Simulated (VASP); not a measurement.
```
Li2O
1.0
    0.00000     2.29997     2.29997
    2.29997     0.00000     2.29997
    2.29997     2.29997     0.00000
Li O
2 1
Direct
  0.25000   0.25000   0.25000
  0.75000   0.75000   0.75000
  0.00000   0.00000   0.00000
```

Calculation: MS2 meta-GGA, VASP's PBE PAW potentials (set 64) (plane waves; VASP 6.6.1). Run with 520 eV cut-off, 8×8×8 Γ-centred mesh, Gaussian smearing of 0.050 eV, potentials Li_sv O.

Energy and stress use the plane-wave basis of the starting cell.

The ions, cell shape and volume are relaxed. Which structure does the run end with?

```
Li2O
1.0
    0.00000     2.27033     2.27033
    2.27033     0.00000     2.27033
    2.27033     2.27033     0.00000
Li O
2 1
Direct
  0.25000   0.25000   0.25000
  0.75000   0.75000   0.75000
  0.00000   0.00000   0.00000
```
Space group Fm-3m (225), at a tolerance of 0.03 Å.

How do energy and volume change from the first to the last step?

The energy (σ→0) changes by -2.9 meV/atom and the volume by -3.8 %, in 3 ionic steps.

```csv
step,E(σ→0) (eV),max force (eV/Å),pressure (GPa),volume (Å³)
1,-18.4113,0.000,-3.20,24.33
2,-18.4190,0.000,-1.17,23.77
3,-18.4201,0.000,0.22,23.40
```

The compound is Li2O in the antifluorite structure. This run relaxes it. Symmetry was kept, so distortions that lower it aren't found.
